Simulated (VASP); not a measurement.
Here is the system:

```cif
data_CdF2
_chemical_formula_sum 'Cd1 F2'
_space_group_name_H-M_alt 'P 1'
_space_group_IT_number 1
_cell_length_a 3.81735
_cell_length_b 3.81735
_cell_length_c 3.81735
_cell_angle_alpha 60.000
_cell_angle_beta 60.000
_cell_angle_gamma 60.000
loop_
_space_group_symop_operation_xyz
  'x, y, z'
loop_
_atom_site_label
_atom_site_type_symbol
_atom_site_fract_x
_atom_site_fract_y
_atom_site_fract_z
_atom_site_occupancy
Cd1 Cd 0.00000 0.00000 0.00000 1
F1 F 0.25000 0.25000 0.25000 1
F2 F 0.75000 0.75000 0.75000 1
```

Calculation: PBEsol GGA, VASP's PBE PAW potentials (set 64) (plane waves; VASP). Numerical set-up: 600 eV cut-off, 6×6×6 Γ-centred mesh, Gaussian smearing of 0.050 eV, potentials Cd F.

Each relaxation starts from this primitive cell, which is slightly stretched at this level (its pressure is -0.27 GPa, not zero), so the changes below include that offset. The relaxed cells are given as conventional cubic cells. Other phases were not tried.

The cell is relaxed at 2 GPa. What happens?

The volume per atom goes from 13.11 to 12.85 Å³ (-2.0 %), and the cell becomes a = b = c = 5.362 Å, α = β = γ = 90.00°, space group Fm-3m. The gap on the mesh goes from 2.90 to 2.97 eV.

The cell is relaxed at 15 GPa. What happens?

The volume per atom goes from 13.11 to 11.77 Å³ (-10.3 %), and the cell becomes a = 5.207 Å, b = 5.207 Å, c = 5.207 Å, α = 90.00°, β = 90.00°, γ = 90.00°, space group Fm-3m. The gap on the mesh goes from 2.90 to 3.28 eV.

Failed runs are left out, and for metals the shear rows, which the mesh's noise covers.

The compound is CdF2 in the fluorite structure.
